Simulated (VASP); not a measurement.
# HgTe: cell size and functional

Aim: relax HgTe at several levels of theory and compare the cells. The starting structure is a measured crystal structure from the Crystallography Open Database. The first relaxation on each setting starts from this cell expanded by 3 % in volume.

Program: VASP 6.6.1. Level of theory: Kohn-Sham DFT with plane waves and PAW; PBEsol, LDA, PBE, PBEsol + D3(BJ) and r2SCAN. Results are calculated unless marked as measured.

### 1. Set-up

Symmetry: F-43m, No. 216, cubic system. Conventional cell: a = 6.460 Å, b = 6.460 Å, c = 6.460 Å, α = 90.00°, β = 90.00°, γ = 90.00°. Nearest to Hg lie 4 Te at 2.80 Å. Te has 4 Hg at 2.80 Å nearest. Farther neighbours and most contacts between anions are not listed.

Structure file:

```xyz
2
Lattice="0.0000 3.2300 3.2300 3.2300 0.0000 3.2300 3.2300 3.2300 0.0000" Properties=species:S:1:pos:R:3 pbc="T T T"
Hg    0.0000    0.0000    0.0000
Te    4.8450    4.8450    4.8450
```

### 2. Relaxation with PBEsol

PBEsol restores the gradient expansion of exchange and is tuned for the cells of solids.

INCAR reads:

```
SYSTEM = HgTe
PREC = Accurate
ENCUT = 450
EDIFF = 1E-06
NELM = 100
ISMEAR = 0
SIGMA = 0.05
LREAL = .FALSE.
ALGO = Normal
GGA = PS
NBANDS = 15
LORBIT = 11
LWAVE = .FALSE.
LCHARG = .FALSE.
KPAR = 16
IBRION = 2
NSW = 50
ISIF = 3
EDIFFG = -0.006
```

POSCAR reads:

```
HgTe
1.0
    0.0000000000      3.2619822780      3.2619822780
    3.2619822780      0.0000000000      3.2619822780
    3.2619822780      3.2619822780      0.0000000000
Hg Te
1 1
Direct
    0.0000000000      0.0000000000      0.0000000000
    0.7500000000      0.7500000000      0.7500000000
```

KPOINTS reads:

```
Automatic mesh
0
Gamma
10 10 10
0 0 0
```

PAW data sets: Hg and Te (PBE family, release 64).

The run is started by

```
$ mpirun -np 16 vasp_std
```

Output:

```text
[banner, memory and clock lines left out]
running   16 mpi-ranks, on    1 nodes
 distrk:  each k-point on    1 cores,   16 groups
 distr:  one band on    1 cores,    1 groups

 POSCAR found type information on POSCAR HgTe
 POSCAR found :  2 types and       2 ions
|                                                                             |
|           W    W    AA    RRRRR   N    N  II  N    N   GGGG   !!!           |
|           W    W   A  A   R    R  NN   N  II  NN   N  G    G  !!!           |
|           W    W  A    A  R    R  N N  N  II  N N  N  G       !!!           |
|           W WW W  AAAAAA  RRRRR   N  N N  II  N  N N  G  GGG   !            |
|           WW  WW  A    A  R   R   N   NN  II  N   NN  G    G                |
|           W    W  A    A  R    R  N    N  II  N    N   GGGG   !!!           |
|                                                                             |
|     For optimal performance we recommend to set                             |
|       NCORE = 2 up to number-of-cores-per-socket                            |
|     NCORE specifies how many cores store one orbital (NPAR=cpu/NCORE).      |
|     This setting can greatly improve the performance of VASP for DFT.       |
|     The default, NCORE=1 might be grossly inefficient on modern             |
|     multi-core architectures or massively parallel machines. Do your        |
|     Unfortunately you need to use the default for GW and RPA                |
|     calculations (for HF NCORE is supported but not extensively tested      |
|     yet).                                                                   |
|                                                                             |

|                                                                             |
|               ----> ADVICE to this user running VASP <----                  |
|                                                                             |
|     You enforced a specific xc type in the INCAR file but a different       |
|     [... a line on the potential file left out ...]
|     I HOPE YOU KNOW WHAT YOU ARE DOING!                                     |
|                                                                             |

 LDA part: xc-table for (Slater+PW92), standard interpolation
 POSCAR, INCAR and KPOINTS ok, starting setup
 FFT: planning ... GRIDC
 FFT: planning ... GRID_SOFT
 FFT: planning ... GRID
 WAVECAR not read
 entering main loop
       N       E                     dE             d eps       ncg     rms          rms(c)
DAV:   1     0.955795036869E+02    0.95580E+02   -0.73788E+03  1410   0.920E+02
DAV:   2    -0.112532011582E+01   -0.96705E+02   -0.91513E+02  1634   0.227E+02
DAV:   3    -0.457559737277E+01   -0.34503E+01   -0.34414E+01  1732   0.441E+01
DAV:   4    -0.460751440941E+01   -0.31917E-01   -0.31916E-01  2079   0.383E+00
DAV:   5    -0.460758796537E+01   -0.73556E-04   -0.73556E-04  1886   0.175E-01    0.722E+00
DAV:   6    -0.438808886044E+01    0.21950E+00   -0.46111E-01  1543   0.948E+00    0.585E+00
DAV:   7    -0.437831843518E+01    0.97704E-02   -0.98700E-02  1529   0.223E+00    0.221E+00
DAV:   8    -0.437640088717E+01    0.19175E-02   -0.97878E-03  1613   0.119E+00    0.578E-01
DAV:   9    -0.437614695981E+01    0.25393E-03   -0.72416E-04  1774   0.314E-01    0.109E-01
DAV:  10    -0.437615589077E+01   -0.89310E-05   -0.78012E-05  1680   0.844E-02    0.494E-02
DAV:  11    -0.437616256796E+01   -0.66772E-05   -0.18503E-05  1655   0.338E-02    0.238E-02
DAV:  12    -0.437616161560E+01    0.95236E-06   -0.30418E-06  1564   0.143E-02
   1 F= -.43761616E+01 E0= -.43761227E+01  d E =-.437616E+01
 curvature:   0.00 expect dE= 0.000E+00 dE for cont linesearch  0.000E+00
 trial: gam= 0.00000 g(F)=  0.141E-46 g(S)=  0.242E-03 ort = 0.000E+00 (trialstep = 0.100E+01)
 search vector abs. value=  0.242E-03
 bond charge predicted
       N       E                     dE             d eps       ncg     rms          rms(c)
DAV:   1    -0.437910960501E+01   -0.29470E-02   -0.53921E-02  1571   0.258E+00    0.397E-01
DAV:   2    -0.437653832419E+01    0.25713E-02   -0.60321E-03  1522   0.108E+00    0.134E-01
DAV:   3    -0.437628773467E+01    0.25059E-03   -0.63540E-04  1564   0.229E-01    0.128E-01
DAV:   4    -0.437625190043E+01    0.35834E-04   -0.79026E-05  1536   0.661E-02    0.199E-02
DAV:   5    -0.437624962914E+01    0.22713E-05   -0.11688E-05  1642   0.404E-02    0.180E-02
DAV:   6    -0.437625024765E+01   -0.61850E-06   -0.22443E-06  1318   0.143E-02
   2 F= -.43762502E+01 E0= -.43762114E+01  d E =-.886321E-04
 trial-energy change:   -0.000089  1 .order   -0.000112   -0.000242    0.000017
 step:   0.8736(harm=  0.9344)  dis= 0.00000  next Energy=    -4.376251 (dE=-0.898E-04)
 reached required accuracy - stopping structural energy minimisation
```

The job ended after 14 s (16 MPI ranks of AMD EPYC 7R43, shared host; peak memory 3.3 GiB; 3.3 min of CPU time).

Lines that name or quote the potential files are left out of all logs, and their timing lines are given in words.

OUTCAR, selected parts (step 2):

```text
ion  position               nearest neighbor table
   1  0.000  0.000  0.000-   2 2.82   2 2.82   2 2.82   2 2.82
   2  0.750  0.750  0.750-   1 2.82   1 2.82   1 2.82   1 2.82

  LATTYP: Found a face centered cubic cell.
 ALAT       =     6.5239645560

 Subroutine GETGRP returns: Found 24 space group operations
 (whereof 24 operations were pure point group operations)

The static configuration has the point symmetry T_d .

 Found     47 irreducible k-points:

   k-points           NKPTS =     47   k-points in BZ     NKDIM =     47   number of bands    NBANDS=     15

   dimension x,y,z NGX =    32 NGY =   32 NGZ =   32
   dimension x,y,z NGXF=    64 NGYF=   64 NGZF=   64

   ENCUT  =  450.0 eV  33.07 Ry    5.75 a.u.   7.98  7.98  7.98*2*pi/ulx,y,z

   NELECT =      18.0000    total number of electrons

 k-points in reciprocal lattice and weights: Automatic mesh
   0.00000000  0.00000000  0.00000000       0.001
   0.10000000  0.00000000  0.00000000       0.008
   0.20000000  0.00000000  0.00000000       0.008
   0.30000000  0.00000000  0.00000000       0.008
   0.40000000  0.00000000  0.00000000       0.008
   0.50000000  0.00000000  0.00000000       0.004
   0.10000000  0.10000000  0.00000000       0.006
   0.20000000  0.10000000  0.00000000       0.024
   0.30000000  0.10000000  0.00000000       0.024
[...]
-0.30000000  0.40000000  0.20000000       0.024
  -0.30000000  0.50000000  0.20000000       0.012

 average (electrostatic) potential at core
       1 -40.4209       2 -91.4245

 E-fermi :   2.7224

 k-point     1 :       0.0000    0.0000    0.0000
  band No.  band energies     occupation
    ...
      6      -3.9948      2.00000
      7       1.8467      2.00000
      8       2.7071      1.33517
      9       2.7071      1.33517
     10       2.7071      1.33517
     11       6.9289      0.00000
     12       6.9289      0.00000
     13       6.9289      0.00000
     14       9.0251      0.00000
     15      12.2100      0.00000

 k-point     2 :       0.1000    0.0000    0.0000
  band No.  band energies     occupation
    ...
      5      -3.9962      2.00000
      6      -3.9962      2.00000
      7       1.0925      2.00000
      8       2.5958      1.99966
      9       2.5958      1.99966
     10       3.1864      0.00000
     11       6.8081      0.00000
     12       7.0799      0.00000
     13       7.0799      0.00000
     14       9.6963      0.00000
    ...

 k-point     3 :       0.2000    0.0000    0.0000
  band No.  band energies     occupation
    ...
      5      -3.9974      2.00000
      6      -3.9974      2.00000
      7      -0.0626      2.00000
      8       2.3322      2.00000
      9       2.3322      2.00000
     10       3.4966      0.00000
     11       7.1094      0.00000
     12       7.4032      0.00000
     13       7.4032      0.00000
     14      10.4539      0.00000
    ...

  Total        0.0040604      0.0040604      0.0040604     -0.0000000      0.0000000      0.0000000
  in kB        0.0941073      0.0941073      0.0941073     -0.0000000      0.0000000      0.0000000
  external PRESSURE =       0.0941073 kB  Pullay stress =       0.0000000 kB

  energy-cutoff  :      450.00
  volume of cell :       69.13
      direct lattice vectors                 reciprocal lattice vectors
     0.000000000  3.257435131  3.257435131    -0.153494998  0.153494998  0.153494998
     3.257435131  0.000000000  3.257435131     0.153494998 -0.153494998  0.153494998
     3.257435131  3.257435131 -0.000000000     0.153494998  0.153494998 -0.153494998

 POSITION                                       TOTAL-FORCE (eV/Angst)
 -----------------------------------------------------------------------------------
      0.00000      0.00000      0.00000        -0.000000     -0.000000     -0.000000
      4.88615      4.88615      4.88615         0.000000      0.000000      0.000000
 -----------------------------------------------------------------------------------
    total drift:                                0.000000      0.000000      0.000000

  FREE ENERGIE OF THE ION-ELECTRON SYSTEM (eV)
  ---------------------------------------------------
  free  energy   TOTEN  =        -4.3762502476 eV

  energy  without entropy=       -4.3761724550  energy(sigma->0) =       -4.37621135

 reached required accuracy - stopping structural energy minimisation

 total charge
# of ion       s       p       d       tot
------------------------------------------
    1        0.748   0.404   9.349  10.502
    2        1.372   1.955   0.031   3.358
--------------------------------------------------
tot          2.120   2.359   9.380  13.860

[... 3 further parts left out ...]
```

CONTCAR:

```
HgTe
   1.00000000000000
     0.0000000000000000    3.2574351309502854    3.2574351309502854
     3.2574351309502854    0.0000000000000000    3.2574351309502854
     3.2574351309502854    3.2574351309502854   -0.0000000000000000
  Hg              Te
     1     1
Direct
     0.0000000000000000    0.0000000000000000    0.0000000000000000
     0.7500000000000000    0.7500000000000000    0.7500000000000000
```

The PAW data sets were made with PBE, which is usual practice but a small mismatch for other functionals. The run keeps the 24 symmetry operations of its start, so it cannot find a distortion of lower symmetry.

With PBEsol the relaxed cell holds 34.564 Å³ an atom, +2.57 % against the measured cell, with a = 6.515 Å. Pressures at 0.985 and 1.015 times this volume, from two more relaxations that aren't shown, give a bulk modulus of 42.0 GPa.

### 3. Relaxation with LDA

LDA, the lowest rung, knows the local density alone. This run starts from the cell of an earlier relaxation, which isn't shown; the restart sets up the plane waves anew.

INCAR: that of step 2 with these lines changed.

```diff
@@ -9,3 +9,3 @@
 ALGO = Normal
-GGA = PS
+GGA = CA
 NBANDS = 15
```

POSCAR reads:

```
HgTe
1.0
    0.0000000000      3.2240605758      3.2240605758
    3.2240605758      0.0000000000      3.2240605758
    3.2240605758      3.2240605758      0.0000000000
Hg Te
1 1
Direct
    0.0000000000      0.0000000000      0.0000000000
    0.7500000000      0.7500000000      0.7500000000
```

KPOINTS is that of step 2.

The projector-augmented-wave data sets are Hg and Te (LDA family, release 64).

The run is started by

```
$ mpirun -np 16 vasp_std
```

Output:

```text
[banner, memory and clock lines left out]
running   16 mpi-ranks, on    1 nodes
[...]
[... a notice as in an earlier step ...]

 LDA part: xc-table for (Slater(with rela. corr.)+CA(PZ))
 , standard interpolation
 POSCAR, INCAR and KPOINTS ok, starting setup
[...]
entering main loop
       N       E                     dE             d eps       ncg     rms          rms(c)
DAV:   1     0.976794920955E+02    0.97679E+02   -0.74249E+03  1418   0.919E+02
DAV:   2    -0.168435372758E+01   -0.99364E+02   -0.93859E+02  1613   0.231E+02
DAV:   3    -0.523356704187E+01   -0.35492E+01   -0.35382E+01  1732   0.453E+01
DAV:   4    -0.526824457401E+01   -0.34678E-01   -0.34675E-01  2086   0.402E+00
[...]
DAV:  11    -0.503848581114E+01   -0.19204E-05   -0.16013E-05  1691   0.371E-02    0.279E-02
DAV:  12    -0.503848469504E+01    0.11161E-05   -0.28805E-06  1536   0.155E-02    0.125E-02
DAV:  13    -0.503848471588E+01   -0.20843E-07   -0.20899E-07   838   0.297E-03
   1 F= -.50384847E+01 E0= -.50384460E+01  d E =-.503848E+01
[...]
reached required accuracy - stopping structural energy minimisation
```

It took 7 s on 16 MPI ranks; peak memory 2.6 GiB; 99 s of CPU time.

From OUTCAR (step 3):

```text
  Total        0.0003576      0.0003576      0.0003576     -0.0000000      0.0000000      0.0000000
  in kB        0.0085483      0.0085483      0.0085483     -0.0000000      0.0000000      0.0000000
  external PRESSURE =       0.0085483 kB  Pullay stress =       0.0000000 kB

 POSITION                                       TOTAL-FORCE (eV/Angst)
 -----------------------------------------------------------------------------------
      0.00000      0.00000      0.00000         0.000000      0.000000      0.000000
      4.83609      4.83609      4.83609        -0.000000     -0.000000     -0.000000
 -----------------------------------------------------------------------------------
    total drift:                               -0.000000     -0.000000      0.000000

  FREE ENERGIE OF THE ION-ELECTRON SYSTEM (eV)
  ---------------------------------------------------
  free  energy   TOTEN  =        -5.0384847159 eV

  energy  without entropy=       -5.0384073029  energy(sigma->0) =       -5.03844601

[... 2 parts as in an earlier step ...]

[... 2 further parts left out ...]
[key lines of the parts left out:]
E-fermi :   2.9969
```

With LDA the relaxed cell holds 33.513 Å³ an atom, -0.55 % against the measured cell, with a = 6.448 Å. That is -3.04 % from PBEsol. Pressures at 0.985 and 1.015 times this volume, from two more relaxations that aren't shown, give a bulk modulus of 47.2 GPa.

### 4. Relaxation with PBE

PBE, the usual starting point, adds the gradient of the density. This run starts from the cell of an earlier relaxation, which isn't shown; the restart sets up the plane waves anew.

INCAR: that of step 3 with these lines changed.

```diff
@@ -9,3 +9,3 @@
 ALGO = Normal
-GGA = CA
+GGA = PE
 NBANDS = 15
```

POSCAR reads:

```
HgTe
1.0
    0.0000000000      3.3278280023      3.3278280023
    3.3278280023      0.0000000000      3.3278280023
    3.3278280023      3.3278280023      0.0000000000
Hg Te
1 1
Direct
    0.0000000000      0.0000000000      0.0000000000
    0.7500000000      0.7500000000      0.7500000000
```

KPOINTS is that of step 3.

Potentials, in the order of the species: Hg and Te (PBE family, release 64).

The run is started by

```
$ mpirun -np 16 vasp_std
```

Output:

```text
[banner, memory and clock lines left out]
running   16 mpi-ranks, on    1 nodes
[...]
[... a notice as in an earlier step ...]

 LDA part: xc-table for (Slater+PW92), standard interpolation
 POSCAR, INCAR and KPOINTS ok, starting setup
[...]
entering main loop
       N       E                     dE             d eps       ncg     rms          rms(c)
DAV:   1     0.922516233055E+02    0.92252E+02   -0.73101E+03  1426   0.909E+02
DAV:   2    -0.470717204026E+00   -0.92722E+02   -0.87633E+02  1606   0.220E+02
DAV:   3    -0.381918946042E+01   -0.33485E+01   -0.33394E+01  1732   0.437E+01
DAV:   4    -0.385211615425E+01   -0.32927E-01   -0.32925E-01  2079   0.387E+00
[...]
DAV:  10    -0.365090193530E+01   -0.29858E-04   -0.87409E-05  1614   0.847E-02    0.461E-02
DAV:  11    -0.365091608956E+01   -0.14154E-04   -0.25857E-05  1599   0.351E-02    0.201E-02
DAV:  12    -0.365091542082E+01    0.66874E-06   -0.32038E-06  1676   0.119E-02
   1 F= -.36509154E+01 E0= -.36508753E+01  d E =-.365092E+01
[...]
reached required accuracy - stopping structural energy minimisation
```

The job ended after 12 s (16 MPI ranks; peak memory 3.5 GiB).

OUTCAR, selected parts (step 4):

```text
  Total        0.0029371      0.0029371      0.0029371      0.0000000      0.0000000     -0.0000000
  in kB        0.0638424      0.0638424      0.0638424      0.0000000      0.0000000     -0.0000000
  external PRESSURE =       0.0638424 kB  Pullay stress =       0.0000000 kB

 POSITION                                       TOTAL-FORCE (eV/Angst)
 -----------------------------------------------------------------------------------
      0.00000      0.00000      0.00000        -0.000000      0.000000      0.000000
      4.99174      4.99174      4.99174         0.000000     -0.000000     -0.000000
 -----------------------------------------------------------------------------------
    total drift:                                0.000000      0.000000      0.000000

  FREE ENERGIE OF THE ION-ELECTRON SYSTEM (eV)
  ---------------------------------------------------
  free  energy   TOTEN  =        -3.6509154208 eV

  energy  without entropy=       -3.6508351869  energy(sigma->0) =       -3.65087530

[... 2 parts as in an earlier step ...]

[... 2 further parts left out ...]
[key lines of the parts left out:]
E-fermi :   2.2297
```

With PBE the relaxed cell holds 36.854 Å³ an atom, +9.36 % against the measured cell, with a = 6.656 Å. That is +6.62 % from PBEsol. Pressures at 0.985 and 1.015 times this volume, from two more relaxations that aren't shown, give a bulk modulus of 34.2 GPa.

(Part 1 of 2 ends here.)

[Lines on the potential files, build, host, timing and source positions are cut from VASP's logs without a mark.]

[Logs are printed without paths, hosts, clocks, repeated set-up lines and the standing remarks that a program may print on its own settings, such as how far it seeks lower states.]

[Hosts, paths, dates, database ids (printed as entryN), source tags and the programs' standing remarks are cut or masked in the printed files.]
